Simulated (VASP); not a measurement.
OSZICAR of a VASP run on TaS$_{2}$ (relaxed from the CdI2 structure, space group P-3m1):

**OSZICAR**
```
       N       E                     dE             d eps       ncg     rms          rms(c)
DAV:   1     0.151144193075E+03    0.15114E+03   -0.10156E+04  5312   0.117E+03
DAV:   2    -0.178247788094E+02   -0.16897E+03   -0.16366E+03  6302   0.317E+02
DAV:   3    -0.265109003480E+02   -0.86861E+01   -0.85034E+01  6294   0.683E+01
DAV:   4    -0.267024898149E+02   -0.19159E+00   -0.19017E+00  6430   0.105E+01
DAV:   5    -0.267068174721E+02   -0.43277E-02   -0.43232E-02  6316   0.151E+00    0.205E+01
DAV:   6    -0.253946171981E+02    0.13122E+01   -0.47940E+00  5616   0.170E+01    0.108E+01
DAV:   7    -0.252679260859E+02    0.12669E+00   -0.78056E-01  5844   0.586E+00    0.415E+00
DAV:   8    -0.252535122509E+02    0.14414E-01   -0.13460E-01  6066   0.282E+00    0.104E+00
DAV:   9    -0.252513023290E+02    0.22099E-02   -0.75379E-03  6434   0.679E-01    0.601E-01
DAV:  10    -0.252504484541E+02    0.85387E-03   -0.45537E-03  6014   0.485E-01    0.218E-01
DAV:  11    -0.252504812650E+02   -0.32811E-04   -0.35275E-04  6116   0.136E-01    0.651E-02
DAV:  12    -0.252504867255E+02   -0.54605E-05   -0.28974E-05  6374   0.373E-02    0.245E-02
DAV:  13    -0.252504966078E+02   -0.98824E-05   -0.15393E-05  5786   0.333E-02    0.836E-03
DAV:  14    -0.252504965364E+02    0.71418E-07   -0.39233E-07  3882   0.641E-03
   1 F= -.25250497E+02 E0= -.25249301E+02  d E =-.239140E-02  mag=     0.0000     0.0000     0.0000
       N       E                     dE             ncg
```

Which electronic solver shows in the log?

It is blocked Davidson (ALGO = Normal, or the opening steps of other solvers). The INCAR had ALGO = Normal.

How was spin treated?

With non-collinear spinors: mag has three components.

Can the final energy be trusted as converged?

Self-consistency was reached. It stopped with EDIFF = 1E-6, NELM = 100 (PBEsol GGA with spin-orbit coupling, plane waves, VASP's PBE PAW potentials (set 64)). Without a dispersion term in the relaxation, distances and binding between the weakly bound layers, chains or molecules are unreliable, and so is what depends on them.

The structure was generated: TaS2 was put into the CdI2 type (P-3m1), which need not be its known phase. It was relaxed first, which changed the volume by -12 %.
